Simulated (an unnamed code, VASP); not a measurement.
# SnSe (SnSe monolayer): VASP beside the unnamed code

One calculation is typed for both programs; each brings its own data sets and cutoff. How far apart do they land?

Calculated with the unnamed code; plane waves, with VASP 6.6.1 beside it; band structure at PBE with D3(BJ), spin-orbit coupling, single point at PBE with D3(BJ) and band structure at PBE with D3(BJ).

### Step 1. The starting structure

The cell holds 4 atoms: 2 Sn and 2 Se. Cell: a = 4.490 Å, b = 4.269 Å, c = 22.000 Å, α = 90.0°, β = 90.0°, γ = 90.0°. Vacuum lies along c.

As a file:

```xyz
4
Lattice="4.4900 0.0000 0.0000 0.0000 4.2690 0.0000 0.0000 0.0000 22.0000" Properties=species:S:1:pos:R:3
Sn    0.4328    0.0000   12.4351
Sn    2.6777    2.1345    9.5649
Se    2.3510    2.1345   12.2696
Se    0.1060    0.0000    9.7304
```

### Step 2. VASP: band structure, PBE with D3(BJ), spin-orbit coupling

Levels along a path test the potential and the projectors away from the mesh points.

Lines of VASP's logs that name or quote its potential files are left out.

Input file INCAR:

```
SYSTEM = SnSe
PREC = Normal
ENCUT = 350
EDIFF = 1E-06
NELM = 120
ISMEAR = 0
SIGMA = 0.03
LREAL = .FALSE.
ALGO = Fast
GGA = PE
IVDW = 12
LNONCOLLINEAR = .TRUE.
MAGMOM = 0 0 0 0 0 0 0 0 0 0 0 0
NBANDS = 32
GGA_COMPAT = .FALSE.
LASPH = .TRUE.
LSORBIT = .TRUE.
LWAVE = .FALSE.
LCHARG = .FALSE.
KPAR = 4
IDIPOL = 3
LDIPOL = .TRUE.
DIPOL = 0.5 0.5 0.5
```

Input file POSCAR:

```
SnSe
1.0
    4.4899724930      0.0000000000      0.0000000000
    0.0000000000      4.2689688995      0.0000000000
    0.0000000000      0.0000000000     22.0000000000
Sn Se
2 2
Direct
    0.0963822206      0.0000000000      0.5652329923
    0.5963822206      0.5000000000      0.4347670077
    0.5236177794      0.5000000000      0.5577094421
    0.0236177794      0.0000000000      0.4422905579
```

Input file KPOINTS:

```
Automatic mesh
0
Gamma
7 7 1
0 0 0
```

Input file KPOINTS_OPT:

```
Line mode
14
Line-mode
Reciprocal
  0.00000000   0.00000000   0.00000000 GAMMA
 -0.50000000   0.00000000   0.00000000 X

 -0.50000000   0.00000000   0.00000000 X
 -0.50000000  -0.50000000   0.00000000 S

 -0.50000000  -0.50000000   0.00000000 S
  0.00000000  -0.50000000   0.00000000 Y

  0.00000000  -0.50000000   0.00000000 Y
  0.00000000   0.00000000   0.00000000 GAMMA

  0.00000000   0.00000000   0.00000000 GAMMA
 -0.50000000  -0.50000000   0.00000000 S
```

The projector-augmented-wave data sets are Sn and Se (PBE family, release 64).

Launch:

```bash
$ mpirun -np 4 vasp_ncl
```

Numbers of over 12 decimals in the logs are rounded to 6 here.

Output:

```text
[banner, memory and clock lines left out]
running    4 mpi-ranks, on    1 nodes
 distrk:  each k-point on    1 cores,    4 groups
 distr:  one band on    1 cores,    1 groups

 POSCAR found type information on POSCAR SnSe
 POSCAR found :  2 types and       4 ions
 LDA part: xc-table for (Slater+PW92), standard interpolation
 POSCAR, INCAR and KPOINTS ok, starting setup
 FFT: planning ... GRIDC
 FFT: planning ... GRID_SOFT
 FFT: planning ... GRID
 WAVECAR not read
 entering main loop
       N       E                     dE             d eps       ncg     rms          rms(c)
DAV:   1     0.123385704247E+03    0.12339E+03   -0.45899E+03  1792   0.618E+02
DAV:   2     0.501167025790E+01   -0.11837E+03   -0.11352E+03  2720   0.134E+02
DAV:   3    -0.159660473019E+02   -0.20978E+02   -0.20648E+02  2248   0.616E+01
DAV:   4    -0.168666483982E+02   -0.90060E+00   -0.89311E+00  2208   0.157E+01
DAV:   5    -0.168884026790E+02   -0.21754E-01   -0.21717E-01  2288   0.226E+00    0.456E+00
RMM:   6    -0.163897454840E+02    0.49866E+00   -0.68895E-01  1826   0.322E+00    0.271E+00
RMM:   7    -0.163642185792E+02    0.25527E-01   -0.28142E-01  1951   0.214E+00    0.127E+00
RMM:   8    -0.163523395378E+02    0.11879E-01   -0.17166E-02  2200   0.752E-01    0.565E-01
RMM:   9    -0.163492962062E+02    0.30433E-02   -0.10210E-02  2225   0.507E-01    0.146E-01
RMM:  10    -0.163479072282E+02    0.13890E-02   -0.29015E-03  2238   0.242E-01    0.834E-02
RMM:  11    -0.163461797087E+02    0.17275E-02   -0.30673E-03  2314   0.216E-01    0.382E-02
RMM:  12    -0.163465683183E+02   -0.38861E-03   -0.78174E-04  2267   0.111E-01    0.350E-02
RMM:  13    -0.163474119511E+02   -0.84363E-03   -0.44252E-04  2122   0.747E-02    0.154E-02
RMM:  14    -0.163476005025E+02   -0.18855E-03   -0.96110E-05  2190   0.370E-02    0.136E-02
RMM:  15    -0.163479483957E+02   -0.34789E-03   -0.41301E-05  2324   0.265E-02    0.403E-03
RMM:  16    -0.163480517334E+02   -0.10334E-03   -0.85686E-06  2163   0.114E-02    0.411E-03
RMM:  17    -0.163481395184E+02   -0.87785E-04   -0.34533E-06  2052   0.660E-03    0.180E-03
RMM:  18    -0.163481828795E+02   -0.43361E-04   -0.25435E-06  2088   0.502E-03    0.658E-04
RMM:  19    -0.163481960734E+02   -0.13194E-04   -0.68650E-07  1713   0.249E-03    0.349E-04
RMM:  20    -0.163482030657E+02   -0.69922E-05   -0.48579E-07  1786   0.216E-03    0.171E-04
RMM:  21    -0.163482043319E+02   -0.12662E-05   -0.11890E-07  1232   0.126E-03    0.203E-04
RMM:  22    -0.163482069280E+02   -0.25961E-05   -0.16500E-07  1526   0.134E-03    0.115E-04
RMM:  23    -0.163482072145E+02   -0.28648E-06   -0.15146E-08   894   0.877E-04
   1 F= -.17295709E+02 E0= -.17295709E+02  d E =-.726608E-20  mag=     0.0000    -0.0000     0.0000
 Start KPOINTS_OPT (optional k-point list driver)
k-point batch [1-28\70]
       N       E                     dE             ncg
DAV:   1    -0.423891645643E+03   -0.85557E+04     1808
DAV:   2    -0.354689697525E+04   -0.31230E+04     2744
DAV:   3    -0.409538958531E+04   -0.54849E+03     2272
DAV:   4    -0.411790252869E+04   -0.22513E+02     2224
DAV:   5    -0.411845404675E+04   -0.55152E+00     2296
DAV:   6    -0.411846852313E+04   -0.14476E-01     2232
DAV:   7    -0.411846905454E+04   -0.53141E-03     2336
DAV:   8    -0.411846908130E+04   -0.26768E-04     2184
DAV:   9    -0.411846908280E+04   -0.14923E-05     1608
DAV:  10    -0.411846908290E+04   -0.10578E-06     1392
[...]
k-point batch [57-70\70]
       N       E                     dE             ncg
DAV:   1     0.212177979599E+04   -0.38483E+04      896
DAV:   2     0.507362992824E+03   -0.16144E+04     1312
DAV:   3     0.230454264859E+03   -0.27691E+03     1112
DAV:   4     0.218680466056E+03   -0.11774E+02     1200
DAV:   5     0.218424977473E+03   -0.25549E+00     1168
DAV:   6     0.218416017686E+03   -0.89598E-02     1232
DAV:   7     0.218415678007E+03   -0.33968E-03     1200
DAV:   8     0.218415660476E+03   -0.17531E-04     1192
DAV:   9     0.218415659513E+03   -0.96295E-06      928
```

Parts of OUTCAR (step 2):

```text
ion  position               nearest neighbor table
   1  0.096  0.000  0.565-   4 2.72   3 2.87   3 2.87
   2  0.596  0.500  0.435-   3 2.72   4 2.87   4 2.87
   3  0.524  0.500  0.558-   2 2.72   1 2.87   1 2.87
   4  0.024  0.000  0.442-   1 2.72   2 2.87   2 2.87

  LATTYP: Found a simple orthorhombic cell.
 ALAT       =     4.2689688995
 B/A-ratio  =     1.0517697830
 C/A-ratio  =     5.1534692611

 Subroutine GETGRP returns: Found  4 space group operations
 (whereof  2 operations were pure point group operations)

The static configuration has the point symmetry C_1h.
 The point group associated with its full space group is C_2v.

 Found     28 irreducible k-points:

   k-points           NKPTS =     28   k-points in BZ     NKDIM =     28   number of bands    NBANDS=     32

   dimension x,y,z NGX =    24 NGY =   20 NGZ =  108
   dimension x,y,z NGXF=    48 NGYF=   40 NGZF=  216

   ENCUT  =  350.0 eV  25.72 Ry    5.07 a.u.   6.85  6.51 33.56*2*pi/ulx,y,z

   NELECT =      20.0000    total number of electrons

 k-points in reciprocal lattice and weights: Automatic mesh
   0.00000000  0.00000000  0.00000000       0.020
   0.14285714  0.00000000  0.00000000       0.020
  -0.14285714  0.00000000  0.00000000       0.020
   0.28571429  0.00000000  0.00000000       0.020
  -0.28571429  0.00000000  0.00000000       0.020
   0.42857143  0.00000000  0.00000000       0.020
  -0.42857143  0.00000000  0.00000000       0.020
   0.00000000  0.14285714  0.00000000       0.041
   0.14285714  0.14285714  0.00000000       0.041
[...]
0.42857143  0.42857143  0.00000000       0.041
  -0.42857143 -0.42857143  0.00000000       0.041

 dipolmoment           0.000000      0.000000     -0.000000 electrons x Angstroem

 average (electrostatic) potential at core
       1 -51.4760       2 -51.4760       3 -60.1886       4 -60.1886

 E-fermi :  -2.1950

 k-point     1 :       0.0000    0.0000    0.0000
  band No.  band energies     occupation
    ...
     16      -4.1531      1.00000
     17      -3.8633      1.00000
     18      -3.8633      1.00000
     19      -2.6554      1.00000
     20      -2.6554      1.00000
     21      -0.8645      0.00000
     22      -0.8645      0.00000
     23       0.8222      0.00000
     24       0.8222      0.00000
     25       1.1918      0.00000
    ...

 k-point     2 :       0.1429    0.0000    0.0000
  band No.  band energies     occupation
    ...
     16      -3.9953      1.00000
     17      -3.5613      1.00000
     18      -3.5613      1.00000
     19      -2.7877      1.00000
     20      -2.7877      1.00000
     21      -0.7535      0.00000
     22      -0.7535      0.00000
     23       0.5531      0.00000
     24       0.5531      0.00000
     25       0.9271      0.00000
    ...

 k-point     3 :      -0.1429    0.0000    0.0000
  band No.  band energies     occupation
    ...
     16      -3.9953      1.00000
     17      -3.5613      1.00000
     18      -3.5613      1.00000
     19      -2.7877      1.00000
     20      -2.7877      1.00000
     21      -0.7535      0.00000
     22      -0.7535      0.00000
     23       0.5531      0.00000
     24       0.5531      0.00000
     25       0.9271      0.00000
    ...

 Edisp (eV)   -0.94750

  Total      -0.00394     0.01224     0.00399     0.00000     0.00000     0.00000
  in kB      -0.01497     0.04651     0.01515     0.00000     0.00000     0.00000
  external pressure =        0.02 kB  Pullay stress =        0.00 kB

  energy-cutoff  :      350.00
  volume of cell :      421.69
      direct lattice vectors                 reciprocal lattice vectors
     4.489972493  0.000000000  0.000000000     0.222718514  0.000000000  0.000000000
     0.000000000  4.268968899  0.000000000     0.000000000  0.234248603  0.000000000
     0.000000000  0.000000000 22.000000000     0.000000000  0.000000000  0.045454545

 POSITION                                       TOTAL-FORCE (eV/Angst)
 -----------------------------------------------------------------------------------
      0.43275      0.00000     12.43513         0.015516      0.000000     -0.001489
      2.67774      2.13448      9.56487         0.015516      0.000000      0.001489
      2.35103      2.13448     12.26961        -0.015516      0.000000      0.008514
      0.10604      0.00000      9.73039        -0.015516      0.000000     -0.008514
 -----------------------------------------------------------------------------------
    total drift:                                0.000430     -0.000000      0.000000

  FREE ENERGIE OF THE ION-ELECTRON SYSTEM (eV)
  ---------------------------------------------------
  free  energy   TOTEN  =       -17.2957092938 eV

  energy  without entropy=      -17.2957092938  energy(sigma->0) =      -17.29570929

 vacuum level on the upper side and lower side of the slab         1.984         1.984

 Spin-Orbit-Coupling matrix elements
 Ion:    1  E_soc:     -0.0514110
 Ion:    2  E_soc:     -0.0514110
 Ion:    3  E_soc:     -0.0415612
 Ion:    4  E_soc:     -0.0415612

[... 3 further parts left out ...]
```

The data set Sn keeps the semicore shell frozen, which is cheaper and a little less accurate.

(Continued in part 2 of 2.)

[Lines on the potential files, build, host, timing and source positions are cut from VASP's logs without a mark.]

[Logs are printed without paths, hosts, clocks, repeated set-up lines and the standing remarks that a program may print on its own settings, such as how far it seeks lower states.]

[Hosts, paths, dates, database ids (printed as entryN), source tags and the programs' standing remarks are cut or masked in the printed files.]
